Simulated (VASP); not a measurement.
Computed with PBE GGA, VASP's PBE PAW potentials (set 64) (plane waves; VASP).

The input files of a VASP run:

**KPOINTS**
```
K-points
0
Gamma
12 11 12
```

INCAR:
```
! general
SYSTEM   =  Cr
PREC     =  Accurate
ENCUT    =  400   ! plane-wave cut-off (eV)
LREAL    =  F   ! projection in real space or not
LASPH    =  T

! electronic loop
EDIFF    =  1E-4   ! SCF stop (eV)
NELM     =  100   ! most electronic steps
ALGO     =  Normal   ! blocked Davidson
LMAXMIX  =  4   ! l cut-off of mixed one-centre charges

! smearing
ISMEAR   =  1   ! Methfessel-Paxton
SIGMA    =  0.1

! functional
GGA      =  PE   ! PBE

! spin
ISPIN    =  2   ! spin-polarised
MAGMOM   =  1.5 -1.5

! ions
ISIF     =  2   ! forces and stress, cell fixed

! output
LWAVE    =  F
LCHARG   =  F
LORBIT   =  10
```

**POSCAR**
```
Cr
1
    2.8154870000     0.0000000000     0.0000000000
    0.0000000000     2.9264720000     0.0000000000
    0.0000000000     0.0000000000     2.8307900000
Cr
2
Direct
  0.0000000000   0.0000000000   0.0000000000
  0.5095430000   0.5000000000   0.5000000000
```

POTCAR, in this order: Cr_pv (PBE.64 set). Program: vasp_std.

The run wrote:

OUTCAR:
```
 ion  position               nearest neighbor table
   1  0.000  0.000  0.000-   2 2.46   2 2.46   2 2.46   2 2.46   2 2.49   2 2.49   2 2.49   2 2.49
  LATTYP: Found a simple orthorhombic cell.
 ALAT       =     2.8154870000
 B/A-ratio  =     1.0054352941
 C/A-ratio  =     1.0394194681
 Subroutine PRICEL returns:
 Original cell was already a primitive cell.
 Subroutine GETGRP returns: Found  8 space group operations
The static configuration has the point symmetry C_2v.
 The point group associated with its full space group is D_2h.
The dynamic configuration has the point symmetry C_2v.
The overall configuration has the point symmetry C_2v.
 Subroutine INISYM returns: Found  8 space group operations
 Subroutine IBZKPT returns following result:
 Found    294 irreducible k-points:

 Following reciprocal coordinates:
            Coordinates               Weight
  0.000000  0.000000  0.000000      1.000000
  0.083333  0.000000  0.000000      2.000000
  0.166667  0.000000  0.000000      2.000000
  0.250000  0.000000  0.000000      2.000000
  0.333333  0.000000  0.000000      2.000000
  0.416667  0.000000  0.000000      2.000000
  0.500000  0.000000  0.000000      1.000000
  0.000000  0.090909  0.000000      2.000000
  0.083333  0.090909  0.000000      4.000000
  0.166667  0.090909  0.000000      4.000000
  0.250000  0.090909  0.000000      4.000000
  0.333333  0.090909  0.000000      4.000000
  0.416667  0.090909  0.000000      4.000000
  0.500000  0.090909  0.000000      2.000000
  0.000000  0.181818  0.000000      2.000000
  0.083333  0.181818  0.000000      4.000000
  0.166667  0.181818  0.000000      4.000000
  0.250000  0.181818  0.000000      4.000000
  0.333333  0.181818  0.000000      4.000000
  0.416667  0.181818  0.000000      4.000000
  0.500000  0.181818  0.000000      2.000000
...
```

### OSZICAR
```
       N       E                     dE             d eps       ncg     rms          rms(c)
DAV:   1     0.198362424672E+03    0.19836E+03   -0.12586E+04 19080   0.154E+03
DAV:   2    -0.150064942818E+02   -0.21337E+03   -0.21179E+03 19584   0.454E+02
DAV:   3    -0.219918215828E+02   -0.69853E+01   -0.69419E+01 24960   0.934E+01
DAV:   4    -0.220838304513E+02   -0.92009E-01   -0.91975E-01 22408   0.110E+01
DAV:   5    -0.220858581991E+02   -0.20277E-02   -0.20277E-02 26312   0.127E+00    0.187E+01
DAV:   6    -0.190140419363E+02    0.30718E+01   -0.18501E+01 20848   0.517E+01    0.497E+00
DAV:   7    -0.190370593998E+02   -0.23017E-01   -0.29941E-01 21456   0.757E+00    0.300E+00
DAV:   8    -0.190369327129E+02    0.12669E-03   -0.20820E-02 25600   0.164E+00    0.108E+00
DAV:   9    -0.190316749006E+02    0.52578E-02   -0.29810E-02 23168   0.144E+00    0.323E-01
DAV:  10    -0.190326304406E+02   -0.95554E-03   -0.30045E-03 27880   0.585E-01    0.161E-01
DAV:  11    -0.190329900784E+02   -0.35964E-03   -0.36579E-03 24008   0.345E-01    0.111E-01
DAV:  12    -0.190332190660E+02   -0.22899E-03   -0.47744E-03 23744   0.434E-01    0.509E-02
DAV:  13    -0.190332715591E+02   -0.52493E-04   -0.39248E-04 16736   0.150E-01
   1 F= -.19033272E+02 E0= -.19033455E+02  d E =0.549845E-03  mag=    -0.0000
```

OUTCAR:
```
------------------------ aborting loop because EDIFF is reached ----------------------------------------
  FORCE on cell =-STRESS in cart. coord.  units (eV):
  Direction    XX          YY          ZZ          XY          YZ          ZX
  --------------------------------------------------------------------------------------
  Total        0.7668042     -1.3270390      0.4375954      0.0000000      0.0000000      0.0000000
  in kB       52.6731744    -91.1567248     30.0592263      0.0000000      0.0000000      0.0000000
  external PRESSURE =      -2.8081080 kB  Pullay stress =       0.0000000 kB
  volume of cell :       23.32
      direct lattice vectors                 reciprocal lattice vectors
     2.815487000  0.000000000  0.000000000     0.355178340  0.000000000  0.000000000
     0.000000000  2.926472000  0.000000000     0.000000000  0.341708378  0.000000000
     0.000000000  0.000000000  2.830790000     0.000000000  0.000000000  0.353258278
 POSITION                                       TOTAL-FORCE (eV/Angst)
 -----------------------------------------------------------------------------------
      0.00000      0.00000      0.00000         0.159504      0.000000      0.000000
      1.43461      1.46324      1.41539        -0.159504      0.000000      0.000000
 -----------------------------------------------------------------------------------
    total drift:                                0.000005     -0.000000      0.000012
  FREE ENERGIE OF THE ION-ELECTRON SYSTEM (eV)
  ---------------------------------------------------
  free  energy   TOTEN  =       -19.0332715591 eV

  energy  without entropy=      -19.0338214044  energy(sigma->0) =      -19.03345484

 total charge

# of ion       s       p       d       tot
------------------------------------------
    1        0.437   6.398   4.207  11.041
    2        0.437   6.398   4.207  11.041
--------------------------------------------------
tot          0.873  12.796   8.414  22.083

 magnetization (x)

# of ion       s       p       d       tot
------------------------------------------
    1        0.013   0.008   1.010   1.030
    2       -0.013  -0.008  -1.010  -1.030
--------------------------------------------------
tot          0.000   0.000   0.000   0.000
```
(Selected blocks of OUTCAR.)

File OUTCAR:
```
 val. band max:       10.8333664593   @ k =   0.0000   0.0000   0.4167

 cond. band min:      10.8476769035   @ k =   0.0000   0.0909   0.3333


 Fermi energy:        10.8338678686

 spin component 1

 k-point     1 :       0.0000    0.0000    0.0000
  band No.  band energies     occupation
      1     -32.7361      1.00000
      2     -32.6801      1.00000
      3     -32.6697      1.00000
      4     -31.5258      1.00000
      5     -31.4864      1.00000
      6     -31.4790      1.00000
      7       3.0205      1.00000
      8       6.5540      1.00000
      9       6.6720      1.00000
     10       9.8302      1.00000
     11       9.8808      1.00000
     12      10.1340      1.00000
     13      11.9103     -0.00000
     14      12.2114     -0.00000
     15      13.4031      0.00000
     16      13.4451      0.00000

 k-point     2 :       0.0833    0.0000    0.0000
  band No.  band energies     occupation
      1     -32.7294      1.00000
      2     -32.6766      1.00000
      3     -32.6738      1.00000
      4     -31.5313      1.00000
      5     -31.4972      1.00000
      6     -31.4907      1.00000
      7       3.1768      1.00000
      8       6.6384      1.00000
      9       6.7592      1.00000
     10       9.8630      1.00000
     11       9.8804      1.00000
     12      10.1152      1.00000
     13      11.9167     -0.00000
     14      12.1498     -0.00000
     15      13.2129      0.00000
     16      13.2184      0.00000

 k-point     3 :       0.1667    0.0000    0.0000
  band No.  band energies     occupation
      1     -32.7106      1.00000
      2     -32.6976      1.00000
      3     -32.6578      1.00000
      4     -31.5471      1.00000
      5     -31.5458      1.00000
      6     -31.5025      1.00000
      7       3.6325      1.00000
      8       6.8820      1.00000
      9       6.9964      1.00000
     10       9.8223      1.00000
     11      10.0287      1.00000
...
```

The crystal is antiferromagnetic bcc Cr, distorted on purpose: the cell is strained to an orthorhombic one and the second atom is moved off the body centre along x, hence the forces and the uneven stress. Nothing was relaxed. The run is one of a series of settings (EDIFF = 1E-4 against the base run), some of them coarse on purpose.
